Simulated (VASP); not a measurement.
# GdPd3 with r2SCAN + rVV10 + U: from relaxation to properties, part 9 of 23

Aim: relax GdPd3 with r2SCAN + rVV10 + U, compute its properties on that cell and hold them against experiment. The start is a cell from a database of measured crystal structures.

VASP 6.6.1, plane waves and PAW; the level of theory is named at each step.

Still holding for the runs below: The magnetic order is the lowest of the few collinear ones that converged above; longer or canted patterns were not tried. The cell is doubled for it, so bands and modes from the zone boundary of the chemical cell fold onto Γ and the labels are those of the larger cell.

So far. Step 5 (Magnetic order: antiferromagnetic, q = (1/2, 1/2, 0)): The energy lies -3.8 meV an atom from the first pattern. The run ends antiferromagnetic with a largest moment of 6.86 μB, and the mesh shows no gap. Step 6 (The orders side by side): The session goes on in the lowest magnetic state found: antiferromagnetic, q = (1/2, 1/2, 1/2). The next one lies 3.2 meV an atom higher.

The database entry behind the starting cell differs from later determinations by our own check (about 0.3 % short), so it need not match the best structure at ambient conditions.

## (7) Relaxing cell and atoms (r2SCAN + rVV10 + U)

This step: r2SCAN with rVV10, DFT+U (Gd f 5 eV), spin-polarised from an antiferromagnetic start; plane waves and PAW (Gd, Pd) (VASP 6.6.1).

Properties are meant for the cell that this level of theory prefers, so cell and atoms are relaxed first (ISIF = 3) until forces and stress are small; EDIFFG sets the threshold.

The input, INCAR:

```
SYSTEM = GdPd3
PREC = Accurate
ENCUT = 450
EDIFF = 1E-06
NELM = 150
ISMEAR = 1
SIGMA = 0.2
LREAL = .FALSE.
ALGO = Normal
METAGGA = R2SCAN
LUSE_VDW = .TRUE.
IVDW_NL = 2
BPARAM = 11.95
CPARAM = 0.0093
LASPH = .TRUE.
NBANDS = 63
ISPIN = 2
MAGMOM = 6.86 -6.86 0 0 0 0 0 0
LDAU = .TRUE.
LDAUTYPE = 2
LDAUL = 3 -1
LDAUU = 5 0
LDAUJ = 0 0
LDAUPRINT = 1
LMAXMIX = 6
AMIX = 0.2
BMIX = 1E-04
AMIX_MAG = 0.8
BMIX_MAG = 1E-04
LORBIT = 11
LWAVE = .FALSE.
LCHARG = .FALSE.
KPAR = 8
IBRION = 2
NSW = 60
ISIF = 3
EDIFFG = -0.01
```

The input, POSCAR:

```
GdPd3
1.0
    8.1600000000      0.0000000000      0.0000000000
    4.0800000000      4.0800000000      0.0000000000
    4.0800000000      0.0000000000      4.0800000000
Gd Pd
2 6
Direct
    0.0000000000      0.0000000000      0.0000000000
    0.5000000000      0.0000000000      0.0000000000
    0.5000000000      0.5000000000      0.5000000000
    0.0000000000      0.5000000000      0.5000000000
    0.0000000000      0.0000000000      0.5000000000
    0.5000000000      0.0000000000      0.5000000000
    0.0000000000      0.5000000000      0.0000000000
    0.5000000000      0.5000000000      0.0000000000
```

The input, KPOINTS:

```
Automatic mesh
0
Gamma
7 7 7
0 0 0
```

Potentials, in the order of the species: Gd and Pd (PBE family, release 64).

Command:

```
> mpirun -np 8 vasp_std
```

Output:

```text
[... set-up lines as in an earlier step ...]
 entering main loop
       N       E                     dE             d eps       ncg     rms          rms(c)
Total rVV10 correction in eV:      2.6545601   121.6071383
Total rVV10 correction in eV:      2.6545601   121.6071383
Total rVV10 correction in eV:      2.6545601   121.6071383
Total rVV10 correction in eV:      2.6545601   121.6071383
Total rVV10 correction in eV:      2.6545601   121.6071383
Total rVV10 correction in eV:      2.6545601   121.6071383
Total rVV10 correction in eV:      2.6545601   121.6071383
Total rVV10 correction in eV:      2.6545601   121.6071383
DAV:   1     0.623715301095E+03    0.62372E+03   -0.35035E+04  8328   0.670E+03
DAV:   2    -0.880276571788E+02   -0.71174E+03   -0.64499E+03  9370   0.924E+02
DAV:   3    -0.225019546055E+03   -0.13699E+03   -0.12738E+03  8392   0.250E+02
DAV:   4    -0.240983256481E+03   -0.15964E+02   -0.15667E+02  9990   0.750E+01
DAV:   5    -0.243761715382E+03   -0.27785E+01   -0.27658E+01  9944   0.265E+01    0.890E+01
Total rVV10 correction in eV:      2.5725907   121.6071377
Total rVV10 correction in eV:      2.5725907   121.6071377
Total rVV10 correction in eV:      2.5725907   121.6071377
Total rVV10 correction in eV:      2.5725907   121.6071377
Total rVV10 correction in eV:      2.5725907   121.6071377
Total rVV10 correction in eV:      2.5725907   121.6071377
Total rVV10 correction in eV:      2.5725907   121.6071377
Total rVV10 correction in eV:      2.5725907   121.6071377
DAV:   6    -0.221561297542E+03    0.22200E+02   -0.43884E+01  7892   0.292E+02    0.775E+01
Total rVV10 correction in eV:      2.5695164   121.6071376
Total rVV10 correction in eV:      2.5695164   121.6071376
Total rVV10 correction in eV:      2.5695164   121.6071376
Total rVV10 correction in eV:      2.5695164   121.6071376
Total rVV10 correction in eV:      2.5695164   121.6071376
Total rVV10 correction in eV:      2.5695164   121.6071376
Total rVV10 correction in eV:      2.5695164   121.6071376
Total rVV10 correction in eV:      2.5695164   121.6071376
DAV:   7    -0.223350072037E+03   -0.17888E+01   -0.97417E+00 10016   0.593E+01    0.636E+01
Total rVV10 correction in eV:      2.5727454   121.6080720
Total rVV10 correction in eV:      2.5727454   121.6080720
Total rVV10 correction in eV:      2.5727454   121.6080720
Total rVV10 correction in eV:      2.5727454   121.6080720
Total rVV10 correction in eV:      2.5727454   121.6080720
Total rVV10 correction in eV:      2.5727454   121.6080720
Total rVV10 correction in eV:      2.5727454   121.6080720
Total rVV10 correction in eV:      2.5727454   121.6080720
DAV:   8    -0.223480691087E+03   -0.13062E+00   -0.30095E+00  9488   0.355E+01    0.423E+01
Total rVV10 correction in eV:      2.5589797   121.6079667
Total rVV10 correction in eV:      2.5589797   121.6079667
Total rVV10 correction in eV:      2.5589797   121.6079667
Total rVV10 correction in eV:      2.5589797   121.6079667
Total rVV10 correction in eV:      2.5589797   121.6079667
Total rVV10 correction in eV:      2.5589797   121.6079667
Total rVV10 correction in eV:      2.5589797   121.6079667
Total rVV10 correction in eV:      2.5589797   121.6079667
DAV:   9    -0.223445664673E+03    0.35026E-01   -0.12239E+00  9856   0.713E+00    0.323E+01
Total rVV10 correction in eV:      2.5539550   121.6071424
Total rVV10 correction in eV:      2.5539550   121.6071424
Total rVV10 correction in eV:      2.5539550   121.6071424
Total rVV10 correction in eV:      2.5539550   121.6071424
Total rVV10 correction in eV:      2.5539550   121.6071424
Total rVV10 correction in eV:      2.5539550   121.6071424
Total rVV10 correction in eV:      2.5539550   121.6071424
Total rVV10 correction in eV:      2.5539550   121.6071424
DAV:  10    -0.223479476157E+03   -0.33811E-01   -0.23944E-01  9298   0.654E+00    0.179E+01
Total rVV10 correction in eV:      2.5482981   121.6071376
Total rVV10 correction in eV:      2.5482981   121.6071376
Total rVV10 correction in eV:      2.5482981   121.6071376
Total rVV10 correction in eV:      2.5482981   121.6071376
Total rVV10 correction in eV:      2.5482981   121.6071376
Total rVV10 correction in eV:      2.5482981   121.6071376
Total rVV10 correction in eV:      2.5482981   121.6071376
Total rVV10 correction in eV:      2.5482981   121.6071376
DAV:  11    -0.223496189190E+03   -0.16713E-01   -0.86031E-02  9824   0.311E+00    0.152E+01
Total rVV10 correction in eV:      2.5506723   121.6071376
Total rVV10 correction in eV:      2.5506723   121.6071376
Total rVV10 correction in eV:      2.5506723   121.6071376
Total rVV10 correction in eV:      2.5506723   121.6071376
Total rVV10 correction in eV:      2.5506723   121.6071376
Total rVV10 correction in eV:      2.5506723   121.6071376
Total rVV10 correction in eV:      2.5506723   121.6071376
Total rVV10 correction in eV:      2.5506723   121.6071376
DAV:  12    -0.223515095426E+03   -0.18906E-01   -0.36440E-02  8912   0.274E+00    0.931E+00
Total rVV10 correction in eV:      2.5512282   121.6071376
Total rVV10 correction in eV:      2.5512282   121.6071376
Total rVV10 correction in eV:      2.5512282   121.6071376
Total rVV10 correction in eV:      2.5512282   121.6071376
Total rVV10 correction in eV:      2.5512282   121.6071376
Total rVV10 correction in eV:      2.5512282   121.6071376
Total rVV10 correction in eV:      2.5512282   121.6071376
Total rVV10 correction in eV:      2.5512282   121.6071376
DAV:  13    -0.223518481773E+03   -0.33863E-02   -0.28828E-02 10010   0.138E+00    0.748E+00
Total rVV10 correction in eV:      2.5510143   121.6071376
Total rVV10 correction in eV:      2.5510143   121.6071376
Total rVV10 correction in eV:      2.5510143   121.6071376
Total rVV10 correction in eV:      2.5510143   121.6071376
Total rVV10 correction in eV:      2.5510143   121.6071376
Total rVV10 correction in eV:      2.5510143   121.6071376
Total rVV10 correction in eV:      2.5510143   121.6071376
Total rVV10 correction in eV:      2.5510143   121.6071376
DAV:  14    -0.223518479588E+03    0.21847E-05   -0.17320E-03  9416   0.269E-01    0.586E+00
Total rVV10 correction in eV:      2.5505615   121.6071376
Total rVV10 correction in eV:      2.5505615   121.6071376
Total rVV10 correction in eV:      2.5505615   121.6071376
Total rVV10 correction in eV:      2.5505615   121.6071376
Total rVV10 correction in eV:      2.5505615   121.6071376
Total rVV10 correction in eV:      2.5505615   121.6071376
Total rVV10 correction in eV:      2.5505615   121.6071376
Total rVV10 correction in eV:      2.5505615   121.6071376
DAV:  15    -0.223518518621E+03   -0.39033E-04   -0.95298E-04  9468   0.649E-01    0.134E+00
[...]
Total rVV10 correction in eV:      2.5805231   121.6071361
DAV:   3    -0.223572910288E+03    0.12083E+00   -0.27830E-01  8470   0.139E+01    0.817E+00
Total rVV10 correction in eV:      2.5774243   121.6071361
Total rVV10 correction in eV:      2.5774243   121.6071361
Total rVV10 correction in eV:      2.5774243   121.6071361
Total rVV10 correction in eV:      2.5774243   121.6071361
Total rVV10 correction in eV:      2.5774243   121.6071361
Total rVV10 correction in eV:      2.5774243   121.6071361
Total rVV10 correction in eV:      2.5774243   121.6071361
Total rVV10 correction in eV:      2.5774243   121.6071361
DAV:   4    -0.223544381619E+03    0.28529E-01   -0.12035E-01  9914   0.616E+00    0.686E+00
Total rVV10 correction in eV:      2.5787391   121.6071361
Total rVV10 correction in eV:      2.5787391   121.6071361
Total rVV10 correction in eV:      2.5787391   121.6071361
Total rVV10 correction in eV:      2.5787391   121.6071361
Total rVV10 correction in eV:      2.5787391   121.6071361
Total rVV10 correction in eV:      2.5787391   121.6071361
Total rVV10 correction in eV:      2.5787391   121.6071361
Total rVV10 correction in eV:      2.5787391   121.6071361
DAV:   5    -0.223552914591E+03   -0.85330E-02   -0.25233E-02  9466   0.190E+00    0.137E+00
Total rVV10 correction in eV:      2.5772153   121.6071361
Total rVV10 correction in eV:      2.5772153   121.6071361
Total rVV10 correction in eV:      2.5772153   121.6071361
Total rVV10 correction in eV:      2.5772153   121.6071361
Total rVV10 correction in eV:      2.5772153   121.6071361
Total rVV10 correction in eV:      2.5772153   121.6071361
Total rVV10 correction in eV:      2.5772153   121.6071361
Total rVV10 correction in eV:      2.5772153   121.6071361
DAV:   6    -0.223539350370E+03    0.13564E-01   -0.24100E-02  9426   0.331E+00    0.309E+00
Total rVV10 correction in eV:      2.5777861   121.6071361
Total rVV10 correction in eV:      2.5777861   121.6071361
Total rVV10 correction in eV:      2.5777861   121.6071361
Total rVV10 correction in eV:      2.5777861   121.6071361
Total rVV10 correction in eV:      2.5777861   121.6071361
Total rVV10 correction in eV:      2.5777861   121.6071361
Total rVV10 correction in eV:      2.5777861   121.6071361
Total rVV10 correction in eV:      2.5777861   121.6071361
DAV:   7    -0.223537459813E+03    0.18906E-02   -0.24953E-02  9779   0.100E+00    0.316E+00
Total rVV10 correction in eV:      2.5788303   121.6071361
Total rVV10 correction in eV:      2.5788303   121.6071361
Total rVV10 correction in eV:      2.5788303   121.6071361
Total rVV10 correction in eV:      2.5788303   121.6071361
Total rVV10 correction in eV:      2.5788303   121.6071361
Total rVV10 correction in eV:      2.5788303   121.6071361
Total rVV10 correction in eV:      2.5788303   121.6071361
Total rVV10 correction in eV:      2.5788303   121.6071361
DAV:   8    -0.223538501814E+03   -0.10420E-02   -0.75951E-03  9477   0.496E-01    0.782E-01
Total rVV10 correction in eV:      2.5787245   121.6071361
Total rVV10 correction in eV:      2.5787245   121.6071361
Total rVV10 correction in eV:      2.5787245   121.6071361
Total rVV10 correction in eV:      2.5787245   121.6071361
Total rVV10 correction in eV:      2.5787245   121.6071361
Total rVV10 correction in eV:      2.5787245   121.6071361
Total rVV10 correction in eV:      2.5787245   121.6071361
Total rVV10 correction in eV:      2.5787245   121.6071361
DAV:   9    -0.223538530208E+03   -0.28394E-04   -0.20143E-03  9322   0.595E-01    0.223E-01
Total rVV10 correction in eV:      2.5787609   121.6071361
Total rVV10 correction in eV:      2.5787609   121.6071361
Total rVV10 correction in eV:      2.5787609   121.6071361
Total rVV10 correction in eV:      2.5787609   121.6071361
Total rVV10 correction in eV:      2.5787609   121.6071361
Total rVV10 correction in eV:      2.5787609   121.6071361
Total rVV10 correction in eV:      2.5787609   121.6071361
Total rVV10 correction in eV:      2.5787609   121.6071361
DAV:  10    -0.223538586049E+03   -0.55841E-04   -0.47402E-04  8731   0.957E-02    0.202E-01
Total rVV10 correction in eV:      2.5788628   121.6071361
Total rVV10 correction in eV:      2.5788628   121.6071361
Total rVV10 correction in eV:      2.5788628   121.6071361
Total rVV10 correction in eV:      2.5788628   121.6071361
Total rVV10 correction in eV:      2.5788628   121.6071361
Total rVV10 correction in eV:      2.5788628   121.6071361
Total rVV10 correction in eV:      2.5788628   121.6071361
Total rVV10 correction in eV:      2.5788628   121.6071361
DAV:  11    -0.223538588779E+03   -0.27293E-05   -0.84077E-05  9314   0.119E-01    0.732E-01
Total rVV10 correction in eV:      2.5787979   121.6071361
Total rVV10 correction in eV:      2.5787979   121.6071361
Total rVV10 correction in eV:      2.5787979   121.6071361
Total rVV10 correction in eV:      2.5787979   121.6071361
Total rVV10 correction in eV:      2.5787979   121.6071361
Total rVV10 correction in eV:      2.5787979   121.6071361
Total rVV10 correction in eV:      2.5787979   121.6071361
Total rVV10 correction in eV:      2.5787979   121.6071361
DAV:  12    -0.223538527229E+03    0.61549E-04   -0.99671E-05  9026   0.247E-01    0.788E-01
Total rVV10 correction in eV:      2.5786760   121.6071361
Total rVV10 correction in eV:      2.5786760   121.6071361
Total rVV10 correction in eV:      2.5786760   121.6071361
Total rVV10 correction in eV:      2.5786760   121.6071361
Total rVV10 correction in eV:      2.5786760   121.6071361
Total rVV10 correction in eV:      2.5786760   121.6071361
Total rVV10 correction in eV:      2.5786760   121.6071361
Total rVV10 correction in eV:      2.5786760   121.6071361
DAV:  13    -0.223538531378E+03   -0.41483E-05   -0.43895E-05  8202   0.126E-01    0.995E-02
Total rVV10 correction in eV:      2.5786522   121.6071361
Total rVV10 correction in eV:      2.5786522   121.6071361
Total rVV10 correction in eV:      2.5786522   121.6071361
Total rVV10 correction in eV:      2.5786522   121.6071361
Total rVV10 correction in eV:      2.5786522   121.6071361
Total rVV10 correction in eV:      2.5786522   121.6071361
Total rVV10 correction in eV:      2.5786522   121.6071361
Total rVV10 correction in eV:      2.5786522   121.6071361
DAV:  14    -0.223538531116E+03    0.26164E-06   -0.19566E-05  8277   0.215E-02    0.594E-02
Total rVV10 correction in eV:      2.5786519   121.6071361
Total rVV10 correction in eV:      2.5786519   121.6071361
Total rVV10 correction in eV:      2.5786519   121.6071361
Total rVV10 correction in eV:      2.5786519   121.6071361
Total rVV10 correction in eV:      2.5786519   121.6071361
Total rVV10 correction in eV:      2.5786519   121.6071361
Total rVV10 correction in eV:      2.5786519   121.6071361
Total rVV10 correction in eV:      2.5786519   121.6071361
DAV:  15    -0.223538531881E+03   -0.76562E-06   -0.15026E-06  4285   0.215E-02
Total rVV10 correction in eV:      2.5786345   121.6071361
Total rVV10 correction in eV:      2.5786345   121.6071361
Total rVV10 correction in eV:      2.5786345   121.6071361
Total rVV10 correction in eV:      2.5786345   121.6071361
Total rVV10 correction in eV:      2.5786345   121.6071361
Total rVV10 correction in eV:      2.5786345   121.6071361
Total rVV10 correction in eV:      2.5786345   121.6071361
Total rVV10 correction in eV:      2.5786345   121.6071361
Total rVV10 correction in eV:      2.5786377   121.6071361
Total rVV10 correction in eV:      2.5786377   121.6071361
Total rVV10 correction in eV:      2.5786377   121.6071361
Total rVV10 correction in eV:      2.5786377   121.6071361
Total rVV10 correction in eV:      2.5786377   121.6071361
Total rVV10 correction in eV:      2.5786377   121.6071361
Total rVV10 correction in eV:      2.5786377   121.6071361
Total rVV10 correction in eV:      2.5786377   121.6071361
   3 F= -.22353853E+03 E0= -.22354164E+03  d E =-.198397E-01  mag=    -0.0000
 curvature:  -0.23 expect dE=-0.338E-05 dE for cont linesearch -0.338E-05
 trial: gam= 0.00000 g(F)=  0.156E-57 g(S)=  0.150E-04 ort =-0.118E-02 (trialstep = 0.887E+00)
 search vector abs. value=  0.150E-04
 reached required accuracy - stopping structural energy minimisation
```

The job ended after 14 min (8 MPI ranks of Intel Xeon 6975P-C (Granite Rapids), shared host; peak memory 7 GiB; 1.9 h of CPU time).

(Continued in part 10 of 23.)

[Lines on the potential files, build, host, timing and source positions are cut from VASP's logs without a mark.]

[Logs are printed without paths, hosts, clocks, repeated set-up lines and the standing remarks that a program may print on its own settings, such as how far it seeks lower states.]

[Hosts, paths, dates, database ids (printed as entryN), source tags and the programs' standing remarks are cut or masked in the printed files.]

[A measured line is paired with the nearest computed mode of its activity, which favours agreement.]

[In band tables of VASP the shares of atoms and orbitals are scaled to a sum of 1 inside the atoms' spheres.]
